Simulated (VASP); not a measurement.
An input for Quantum ESPRESSO's pw.x (written as the equivalent of a VASP run, and not itself run):

```
&CONTROL
  calculation = 'vc-relax'
  pseudo_dir = './pseudo'
  outdir = './out'
  tprnfor = .true.
  tstress = .true.
  nstep = 60
  forc_conv_thr = 0.00039
/
&SYSTEM
  ibrav = 0
  nat = 2
  ntyp = 2
  ecutwfc = 86
  occupations = 'smearing'
  smearing = 'methfessel-paxton'
  degauss = 0.00735
  input_dft = 'vdw-df-ob86'
/
&ELECTRONS
  conv_thr = 7.3e-08
  electron_maxstep = 100
/
&IONS
/
&CELL
/
ATOMIC_SPECIES
  Hg 200.592 Hg.upf
  Se 78.971 Se.upf
CELL_PARAMETERS angstrom
    -0.0000000    3.1052460    3.1052460
     3.1052460    0.0000000    3.1052460
     3.1052460    3.1052460    0.0000000
ATOMIC_POSITIONS crystal
  Hg   0.0000000  0.0000000  0.0000000
  Se   0.2500000  0.2500000  0.2500000
K_POINTS automatic
  9 9 9 0 0 0
```

Problem. Translate this input to VASP (INCAR, KPOINTS, POSCAR, choice of POTCAR).

Solution. One answer among several that fit: 
**INCAR**
```
NELM=100
AGGAC=0.0
LMAXMIX=6
ALGO=Normal
SYSTEM=HgSe
SIGMA=0.1
IBRION=2
PARAM2=1.0
LCHARG=.FALSE.
ENCUT=520
GGA=MK
ISMEAR=1   # Methfessel-Paxton
LWAVE=.FALSE.
ISIF=3   # ions, shape and volume
PARAM1=0.1234
EDIFF=1E-6   # SCF stop (eV)
NSW=60   # most ionic steps
PREC=Accurate
LUSE_VDW=.TRUE.
LASPH=.TRUE.
LREAL=.FALSE.
EDIFFG=-0.01   # ionic stop
```

### POSCAR
```
HgSe
1
   -0.0000000000     3.1052459940     3.1052459940
    3.1052459940     0.0000000000     3.1052459940
    3.1052459940     3.1052459940     0.0000000000
Hg Se
1 1
Direct
  0.0000000000   0.0000000000   0.0000000000
  0.2500000000   0.2500000000   0.2500000000
```

KPOINTS:
```
Automatic mesh
0
Gamma
9 9 9
0 0 0
```

POTCAR, in this order: Hg Se (PBE.64 set). Program: vasp_std.

What does not carry over: the potentials are each code's own (VASP's PAW set, PseudoDojo norm-conserving files in pw.x), so ENCUT and ecutwfc are chosen apart and not converted; conv_thr bounds pw.x's estimated SCF error, while EDIFF bounds the energy change between steps; forc_conv_thr acts on force components and is met together with etot_conv_thr.

The compound is HgSe in the zinc blende structure. It was relaxed first, which changed the volume by +7 %. The start is the result of an earlier pass.
